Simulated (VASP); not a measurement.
Level of theory: optB88-vdW, VASP's PBE PAW potentials (set 64) (plane waves; VASP).

VASP ran on this input.

### KPOINTS
```
Automatic mesh
0
Gamma
8 8 8
0 0 0
```

**INCAR**
```
# general
SYSTEM   = AuAl2
PREC     = Accurate
ENCUT    = 520
LREAL    = .FALSE.   # projection in real space or not
LASPH    = .TRUE.   # aspherical one-centre terms

# electronic loop
EDIFF    = 1E-6
NELM     = 100   # most electronic steps
ALGO     = Normal   # blocked Davidson
LMAXMIX  = 6   # l cut-off of mixed one-centre charges

# smearing
ISMEAR   = 1
SIGMA    = 0.1   # width (eV)

# functional
GGA      = BO
LUSE_VDW = .TRUE.
AGGAC    = 0.0
PARAM1   = 0.1833333333
PARAM2   = 0.22

# ions
IBRION   = 2
NSW      = 60   # most ionic steps
ISIF     = 3   # ions, shape and volume
EDIFFG   = -0.02   # ionic stop

# output
LWAVE    = .FALSE.
LCHARG   = .FALSE.
```

File POSCAR:
```
AuAl2
1
    0.0000000000     3.0000000000     3.0000000000
    3.0000000000     0.0000000000     3.0000000000
    3.0000000000     3.0000000000     0.0000000000
Al Au
2 1
Direct
  0.2500000000   0.2500000000   0.2500000000
  0.7500000000   0.7500000000   0.7500000000
  0.0000000000   0.0000000000   0.0000000000
```

POTCAR, in this order: Al Au (PBE.64 set). Program: vasp_std.

Energy and stress use the plane-wave basis of the starting cell. Unless said otherwise, spin-orbit coupling is left out, though it shifts the bands of the heavy elements here.

Task: Estimate the energy per atom (σ→0), volume per atom, band gap (on the k-mesh).

Result: 
```
Property                                                    Result
------------------------  ----------------------------------------
energy per atom (σ→0)                               -2.183 eV/atom
band gap (on the k-mesh)  none (metal, semimetal or under 0.01 eV)
volume per atom                                      18.48 Å³/atom
```

**OSZICAR**
```
...
DAV:   1    -0.662190954122E+01   -0.79609E-01   -0.10142E+00   748   0.115E+01    0.174E+00
DAV:   2    -0.655111920095E+01    0.70790E-01   -0.31742E-01   756   0.685E+00    0.535E-01
DAV:   3    -0.654955899863E+01    0.15602E-02   -0.80005E-03   720   0.987E-01    0.258E-01
DAV:   4    -0.654899749096E+01    0.56151E-03   -0.21912E-03   736   0.293E-01    0.389E-02
DAV:   5    -0.654895654158E+01    0.40949E-04   -0.22387E-04   768   0.175E-01    0.379E-02
DAV:   6    -0.654896143793E+01   -0.48963E-05   -0.14390E-05   756   0.390E-02    0.887E-03
DAV:   7    -0.654896112310E+01    0.31483E-06   -0.13096E-06   400   0.109E-02
   3 F= -.65489611E+01 E0= -.65480114E+01  d E =-.123492E-01
```

The compound is AuAl2 in the fluorite structure. This run relaxes it. Symmetry was kept, so distortions that lower it aren't found. The start is a guessed cell with a cubic lattice constant of 6.0 Å. The electron count is odd and the run is not spin-polarised, which forces a metal.
